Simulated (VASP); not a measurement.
# LaAu3 (Pmmn) in VASP: single point with HSE06

Aim: the single point of LaAu3 with HSE06.

Program: VASP 6.6.1. These are calculated values, not measurements. Logs are shortened: lines on timing, memory, paths and dates and some standing lists are left out, and cuts for length are marked.

## (1) The structure

The structure is orthorhombic, space group Pmmn (No. 59). The conventional cell has a = 5.003 Å, b = 6.444 Å, c = 5.106 Å, α = 90.00°, β = 90.00°, γ = 90.00°. La (site symmetry mm2) has 12 Au at 2.96 to 3.22 Å as nearest neighbours. Au (site symmetry mm2) is surrounded by 4 La at 2.96 to 3.22 Å and 8 Au at 3.02 to 3.13 Å. Around Au (site symmetry m) lie 8 Au at 2.96 to 3.22 Å and 4 La at 3.02 to 3.13 Å.

The cell was built by a generator and needn't be a form met in nature.

## (2) Single point, HSE06

Input file POSCAR:

```
LaAu3
1.0
    6.4444760000      0.0000000000      0.0000000000
    0.0000000000      5.0028560000      0.0000000000
    0.0000000000      0.0000000000      5.1056130000
La Au
2 6
Direct
    0.0000000000      0.0000000000      0.6550000000
    0.5000000000      0.5000000000      0.3450000000
    0.0000000000      0.5000000000      0.3450000000
    0.5000000000      0.0000000000      0.6550000000
    0.2500000000      0.0000000000      0.1550000000
    0.7500000000      0.0000000000      0.1550000000
    0.7500000000      0.5000000000      0.8450000000
    0.2500000000      0.5000000000      0.8450000000
```

Input file INCAR.step1:

```
SYSTEM = LaAu3
PREC = Accurate
ENCUT = 520
EDIFF = 1E-5
ISMEAR = -1
SIGMA = 0.1
LREAL = .FALSE.
LASPH = .TRUE.
NELM = 100
ALGO = Normal
ISIF = 2
LWAVE = .TRUE.
NBANDS = 54
GGA = PE
LUSENCCL = .FALSE.
```

Input file INCAR.step2:

```
SYSTEM = LaAu3
PREC = Accurate
ENCUT = 520
EDIFF = 1E-7
ISMEAR = -1
SIGMA = 0.1
LREAL = .FALSE.
LASPH = .TRUE.
NELM = 100
ALGO = Normal
ISIF = 2
LWAVE = .FALSE.
LCHARG = .TRUE.
GGA = PE
LHFCALC = .TRUE.
HFSCREEN = 0.2079
PRECFOCK = Fast
LELF = .TRUE.
LVHAR = .TRUE.
NBANDS = 54
ISTART = 1
LUSENCCL = .FALSE.
```

Input file KPOINTS:

```
regular mesh
0
G
  2 2 2
  0 0 0
```

Potentials or basis: VASP PAW PBE potentials, release 64 (La, Au).

The run is started by

```bash
cat potpaw_PBE.64/La/POTCAR potpaw_PBE.64/Au/POTCAR > POTCAR
cp INCAR.step1 INCAR
mpirun -np 1 vasp_std > vasp.out
cp INCAR.step2 INCAR
mpirun -np 1 vasp_std > vasp.out
```

OUTCAR:

```text
SYSTEM = LaAu3
   PREC = Accurate
   ENCUT = 520
   EDIFF = 1E-7
   ISMEAR = -1
   LREAL = .FALSE.
   LASPH = .TRUE.
   NELM = 100
   ISIF = 2
   GGA = PE
   LHFCALC = .TRUE.
   HFSCREEN = 0.2079
   PRECFOCK = Fast
   ISTART = 1

 ion  position               nearest neighbor table
   1  0.000  0.000  0.655-   3 2.96   3 2.96   6 3.02   5 3.02   6 3.02   5 3.02   8 3.13   7 3.13
                             7 3.13   8 3.13   4 3.22   4 3.22
   2  0.500  0.500  0.345-   4 2.96   4 2.96   8 3.02   7 3.02   8 3.02   7 3.02   6 3.13   5 3.13
                             5 3.13   6 3.13   3 3.22   3 3.22
   3  0.000  0.500  0.345-   1 2.96   1 2.96   8 3.02   7 3.02   8 3.02   7 3.02   6 3.13   5 3.13
                             5 3.13   6 3.13   2 3.22   2 3.22
   4  0.500  0.000  0.655-   2 2.96   2 2.96   6 3.02   5 3.02   6 3.02   5 3.02   8 3.13   7 3.13
                             7 3.13   8 3.13   1 3.22   1 3.22
   5  0.250  0.000  0.155-   8 2.96   8 2.96   1 3.02   1 3.02   4 3.02   4 3.02   3 3.13   2 3.13
                             3 3.13   2 3.13   6 3.22   6 3.22
   6  0.750  0.000  0.155-   7 2.96   7 2.96   1 3.02   1 3.02   4 3.02   4 3.02   3 3.13   2 3.13
                             3 3.13   2 3.13   5 3.22   5 3.22
   7  0.750  0.500  0.845-   6 2.96   6 2.96   2 3.02   2 3.02   3 3.02   3 3.02   1 3.13   1 3.13
                             4 3.13   4 3.13   8 3.22   8 3.22
   8  0.250  0.500  0.845-   5 2.96   5 2.96   2 3.02   2 3.02   3 3.02   3 3.02   1 3.13   1 3.13
                             4 3.13   4 3.13   7 3.22   7 3.22

  LATTYP: Found a simple orthorhombic cell.
 ALAT       =     5.0028560000
 B/A-ratio  =     1.0205396677
 C/A-ratio  =     1.2881594033

  Lattice vectors:

 A1 = (   0.0000000000,   5.0028560000,   0.0000000000)
 A2 = (   0.0000000000,   0.0000000000,   5.1056130000)
 A3 = (   6.4444760000,   0.0000000000,   0.0000000000)

Analysis of symmetry for initial positions (statically):
=====================================================================
 Subroutine PRICEL returns:
 Original cell was already a primitive cell.

 Routine SETGRP: Setting up the symmetry group for a
 simple orthorhombic supercell.

 Subroutine GETGRP returns: Found  8 space group operations
 (whereof  4 operations were pure point group operations)
 out of a pool of  8 trial point group operations.

The static configuration has the point symmetry C_2v.
 The point group associated with its full space group is D_2h.

Analysis of symmetry for dynamics (positions and initial velocities):
=====================================================================
 Subroutine PRICEL returns:
 Original cell was already a primitive cell.

 Routine SETGRP: Setting up the symmetry group for a
 simple orthorhombic supercell.

 Subroutine GETGRP returns: Found  8 space group operations
 (whereof  4 operations were pure point group operations)
 out of a pool of  8 trial point group operations.

The dynamic configuration has the point symmetry C_2v.
 The point group associated with its full space group is D_2h.

 Subroutine INISYM returns: Found  8 space group operations
 (whereof  4 operations are pure point group operations),
 and found     1 'primitive' translations

----------------------------------------------------------------------------------------

                                     Primitive cell

  volume of cell :     164.6090

  direct lattice vectors                    reciprocal lattice vectors
     6.444476000  0.000000000  0.000000000     0.155171654  0.000000000  0.000000000
     0.000000000  5.002856000  0.000000000     0.000000000  0.199885825  0.000000000
     0.000000000  0.000000000  5.105613000     0.000000000  0.000000000  0.195862867

  length of vectors
     6.444476000  5.002856000  5.105613000     0.155171654  0.199885825  0.195862867

  position of ions in fractional coordinates (direct lattice)
     0.000000000  0.000000000  0.655000000
     0.500000000  0.500000000  0.345000000
     0.000000000  0.500000000  0.345000000
     0.500000000  0.000000000  0.655000000
     0.250000000  0.000000000  0.155000000
     0.750000000  0.000000000  0.155000000
     0.750000000  0.500000000  0.845000000
     0.250000000  0.500000000  0.845000000

  ion indices of the primitive-cell ions
   primitive index   ion index
                 1           1
                 2           2
                 3           3
                 4           4
                 5           5
                 6           6
                 7           7
                 8           8

----------------------------------------------------------------------------------------

 KPOINTS: regular mesh

Automatic generation of k-mesh.
 Grid dimensions read from file:
 generate k-points for:    2    2    2

 Generating k-lattice:

  Cartesian coordinates                     Fractional coordinates (reciprocal lattice)
     0.077585827  0.000000000  0.000000000     0.500000000  0.000000000  0.000000000
     0.000000000  0.099942913  0.000000000     0.000000000  0.500000000  0.000000000
     0.000000000  0.000000000  0.097931434     0.000000000  0.000000000  0.500000000

  Length of vectors
     0.077585827  0.099942913  0.097931434

  Shift w.r.t. Gamma in fractional coordinates (k-lattice)
     0.000000000  0.000000000  0.000000000

 Subroutine IBZKPT returns following result:
 ===========================================

 Found      8 irreducible k-points:

 Following reciprocal coordinates:
            Coordinates               Weight
  0.000000  0.000000  0.000000      1.000000
  0.500000  0.000000  0.000000      1.000000
  0.000000  0.500000  0.000000      1.000000
  0.500000  0.500000  0.000000      1.000000
  0.000000  0.000000  0.500000      1.000000
  0.500000  0.000000  0.500000      1.000000
  0.000000  0.500000  0.500000      1.000000
  0.500000  0.500000  0.500000      1.000000
   k-points           NKPTS =      8   k-points in BZ     NKDIM =      8   number of bands    NBANDS=     54
   number of dos      NEDOS =    301   number of ions     NIONS =      8
   total plane-waves  NPLWV =  76800
   dimension x,y,z NGX =    48 NGY =   40 NGZ =   40
   dimension x,y,z NGXF=    96 NGYF=   80 NGZF=   80
   ions per type =               2   6
   NGX,Y,Z   is equivalent  to a cutoff of  12.38, 13.29, 13.02 a.u.
   NGXF,Y,Z  is equivalent  to a cutoff of  24.76, 26.58, 26.05 a.u.
 SYSTEM =  LaAu3
   PREC   = accura    normal or accurate (medium, high low for compatibility)
   ISTART =      1    job   : 0-new  1-cont  2-samecut
   ICHARG =      0    charge: 1-file 2-atom 10-const
   ISPIN  =      1    spin polarized calculation?
   LNONCOLLINEAR =      F non collinear calculations
   LSORBIT =      F    spin-orbit coupling
   LASPH  =      T    aspherical Exc in radial PAW
   ENCUT  =  520.0 eV  38.22 Ry    6.18 a.u.  11.98  9.30  9.49*2*pi/ulx,y,z
   NELM   =    100;   NELMIN=  2; NELMDL=  0     # of ELM steps
   EDIFF  = 0.1E-06   stopping-criterion for ELM
   LREAL  =      F    real-space projection
   EDIFFG = 0.1E-05   stopping-criterion for IOM
   NSW    =      0    number of steps for IOM
   IBRION =     -1    ionic relax: 0-MD 1-quasi-New 2-CG
   NFREE  =      0    steps in history (QN), initial steepest desc. (CG)
   ISIF   =      2    stress and relaxation
   ISYM   =      3    0-nonsym 1-usesym 2-fastsym
   POTIM  = 0.5000    time-step for ionic-motion
   TEBEG  =    0.0;   TEEND  =   0.0 temperature during run
   PSTRESS=    0.0 pullay stress
   NELECT =      88.0000    total number of electrons
   NUPDOWN=      -1.0000    fix difference up-down
   EMIN   =  10.00;   EMAX   =-10.00  energy-range for DOS
   EFERMI =   0.00;   METHOD = LEGACY
   ISMEAR =    -1;   SIGMA  =   0.10  broadening in eV -4-tet -1-fermi 0-gaus
   EFERMI_NEDOS =   21; number of points for ismear=-14 and -15
   IALGO  =     38    algorithm
   IMIX   =      1    mixing-type and parameters
     AMIX     =   0.40;   BMIX     =  1.00
     AMIX_MAG =   1.60;   BMIX_MAG =  1.00
  volume/ion in A,a.u.               =      20.58       138.85
  Fermi-wavevector in a.u.,A,eV,Ry     =   1.328672  2.510827 24.019319  1.765370
  Thomas-Fermi vector in A             =   2.457892
   LORBIT       =      0    0 simple, 1 ext, 2 COOP (PROOUT), +10 PAW based schemes
   GGA     = PE    functional components
   LHFCALC =     T    Hartree Fock is set to
   PRECFOCK=fast      Normal, Fast or Accurate (Low or Medium for compatibility)
   ENCUT4O =  -1.0   cutoff for four orbital integrals eV
   NKREDX  =     1    reduce k-point grid by
   NKREDY  =     1    reduce k-point grid by
   NKREDZ  =     1    reduce k-point grid by
   AEXX    =    0.2500 exact exchange contribution
   HFSCREEN=    0.2079 screening length (either q_TF or 0.3 A-1)
   HFSCREENC=   0.2079 screening length for correlation (either q_TF or 0.3 A-1)
   ENCUTFOCK=  -1.0 apply spherical cutoff to Coloumb kernel
   IVDW    =     0    specifies the selected vdW correction
   LEPSILON=     F    determine dielectric tensor
   LRPA    =     F    only Hartree local field effects (RPA)
 non-spin polarized calculation
  energy-cutoff  :      520.00
  volume of cell :      164.61
 maximum number of plane-waves:      4452
 NGX is ok and might be reduce to    48
  NGX = 28; NGY = 20; NGZ = 20

 number of electron      88.0000004 magnetization

 Free energy of the ion-electron system (eV)
  ---------------------------------------------------
  ext. energy  EPLUGINS =         0.00000000
  ---------------------------------------------------
  free energy    TOTEN  =       -35.28993429 eV

  energy without entropy =      -35.19419265  energy(sigma->0) =      -35.24206347

 E-fermi :   9.5815     XC(G=0):  -9.6644

 val. band max:        9.5355454396   @ k =   0.5000   0.0000   0.5000
 cond. band min:       9.6622529472   @ k =   0.5000   0.0000   0.5000
 fundamental gap:      0.1267075075
 Fermi energy:         9.5815177266

 k-point     1 :       0.0000    0.0000    0.0000
  band No.  band energies     occupation
      1     -25.6372      2.00000
      2     -25.6045      2.00000
      3      -8.6440      2.00000
      4      -8.5432      2.00000
      5      -8.5417      2.00000
      6      -8.5037      2.00000
[... 46 lines left out ...]
     53      13.1823      0.00000
     54      13.7197      0.00000

 k-point     2 :       0.5000    0.0000    0.0000
  band No.  band energies     occupation
      1     -25.6200      2.00000
      2     -25.6200      2.00000
      3      -8.5949      2.00000
      4      -8.5949      2.00000
      5      -8.4882      2.00000
      6      -8.4882      2.00000
[... 46 lines left out ...]
     53      13.8290      0.00000
     54      13.8290      0.00000

 k-point     3 :       0.0000    0.5000    0.0000
  band No.  band energies     occupation
      1     -25.6165      2.00000
      2     -25.6165      2.00000
      3      -8.6131      2.00000
      4      -8.6131      2.00000
      5      -8.4837      2.00000
      6      -8.4837      2.00000
[... 46 lines left out ...]
     53      13.4369      0.00000
     54      13.4369      0.00000

 k-point     4 :       0.5000    0.5000    0.0000
  band No.  band energies     occupation
      1     -25.6155      2.00000
      2     -25.6155      2.00000
      3      -8.7227      2.00000
      4      -8.7227      2.00000
      5      -8.4918      2.00000
      6      -8.4918      2.00000
[... 46 lines left out ...]
     53      13.7237      0.00000
     54      13.7237      0.00000

 k-point     5 :       0.0000    0.0000    0.5000
  band No.  band energies     occupation
      1     -25.6281      2.00000
      2     -25.6059      2.00000
      3      -8.6463      2.00000
      4      -8.6024      2.00000
      5      -8.5639      2.00000
      6      -8.5462      2.00000
[... 46 lines left out ...]
     53      13.9180      0.00000
     54      13.9244      0.00000

 k-point     6 :       0.5000    0.0000    0.5000
  band No.  band energies     occupation
      1     -25.6159      2.00000
      2     -25.6159      2.00000
      3      -8.6884      2.00000
      4      -8.6884      2.00000
      5      -8.4898      2.00000
      6      -8.4898      2.00000
[... 46 lines left out ...]
     53      13.6517      0.00000
     54      13.6518      0.00000

 k-point     7 :       0.0000    0.5000    0.5000
  band No.  band energies     occupation
      1     -25.6128      2.00000
      2     -25.6128      2.00000
      3      -8.6881      2.00000
      4      -8.6881      2.00000
      5      -8.4747      2.00000
      6      -8.4747      2.00000
[... 46 lines left out ...]
     53      14.0233      0.00000
     54      14.0355      0.00000

 k-point     8 :       0.5000    0.5000    0.5000
  band No.  band energies     occupation
      1     -25.6117      2.00000
      2     -25.6117      2.00000
      3      -8.6591      2.00000
      4      -8.6591      2.00000
      5      -8.5773      2.00000
      6      -8.5773      2.00000
[... 46 lines left out ...]
     53      13.7654      0.00000
     54      13.9776      0.00000

------------------------ aborting loop because EDIFF is reached ----------------------------------------

  FORCE on cell =-STRESS in cart. coord.  units (eV):
  Direction    XX          YY          ZZ          XY          YZ          ZX
  --------------------------------------------------------------------------------------
  -------------------------------------------------------------------------------------
  Total        9.9573150      8.4049141      6.5648947      0.0000000      0.0000000      0.0000000
  in kB       96.9168572     81.8069788     63.8976429      0.0000000      0.0000000      0.0000000
  external PRESSURE =      80.8738263 kB  Pullay stress =       0.0000000 kB

 VOLUME and BASIS-vectors are now :
 -----------------------------------------------------------------------------
  energy-cutoff  :      520.00
  volume of cell :      164.61
      direct lattice vectors                 reciprocal lattice vectors
     6.444476000  0.000000000  0.000000000     0.155171654  0.000000000  0.000000000
     0.000000000  5.002856000  0.000000000     0.000000000  0.199885825  0.000000000
     0.000000000  0.000000000  5.105613000     0.000000000  0.000000000  0.195862867

 POSITION                                       TOTAL-FORCE (eV/Angst)
 -----------------------------------------------------------------------------------
      0.00000      0.00000      3.34418         0.000000      0.000000      0.508394
      3.22224      2.50143      1.76144         0.000000      0.000000     -0.508394
      0.00000      2.50143      1.76144         0.000000      0.000000     -0.635130
      3.22224      0.00000      3.34418         0.000000      0.000000      0.635130
      1.61112      0.00000      0.79137         0.294090      0.000000     -0.229638
      4.83336      0.00000      0.79137        -0.294090      0.000000     -0.229638
      4.83336      2.50143      4.31424         0.294090      0.000000      0.229638
      1.61112      2.50143      4.31424        -0.294090      0.000000      0.229638
 -----------------------------------------------------------------------------------
    total drift:                               -0.000000     -0.000014      0.000011

  FREE ENERGIE OF THE ION-ELECTRON SYSTEM (eV)
  ---------------------------------------------------
  free  energy   TOTEN  =       -35.2899342914 eV

  energy  without entropy=      -35.1941926468  energy(sigma->0) =      -35.24206347
```

Run time: 16 min. Hardware: 1 × NVIDIA H100 80GB with 1 thread of AMD EPYC 7R13 (Zen 3), shared host; peak memory 1.3 GiB.

What came out:

- Free energy: -35.2899 eV
- Pressure: 8.1 GPa
- Largest force: 0.635 eV/Å
- Band gap on the k mesh: none (metal or under the smearing width)

Forces on the atoms (eV/Å):
```
La   0.000  0.000  0.508
La   0.000  0.000 -0.508
Au   0.000  0.000 -0.635
Au   0.000  0.000  0.635
Au   0.294  0.000 -0.230
Au  -0.294  0.000 -0.230
Au   0.294  0.000  0.230
Au  -0.294  0.000  0.230
```

Levels at points of the mesh, in eV from the Fermi level:
```tsv
k point	band 42	band 43	band 44	band 45	band 46	band 47
(0.00, 0.00, 0.00)	-1.63	-1.32	0.58	0.78	1.28	1.59
(0.50, 0.00, 0.00)	-2.29	0.20	0.20	0.54	0.54	1.32
(0.00, 0.50, 0.00)	-1.59	-1.50	-1.50	1.04	1.04	1.85
(0.50, 0.50, 0.00)	-3.60	-0.29	-0.29	1.00	1.00	1.01
(0.00, 0.00, 0.50)	-1.91	-1.53	-0.92	-0.88	1.94	2.19
(0.50, 0.00, 0.50)	-3.18	-0.05	-0.05	0.08	0.08	1.85
(0.00, 0.50, 0.50)	-2.74	-0.95	-0.95	0.74	0.74	0.80
(0.50, 0.50, 0.50)	-2.13	-1.94	-1.94	-1.41	-1.41	3.26
```

Caveat: the k mesh is coarse (spacing up to 0.63 Å⁻¹), so the values aren't converged, least of all with exact exchange; the PAW data sets were made with another functional, which shifts forces and pressure a little.
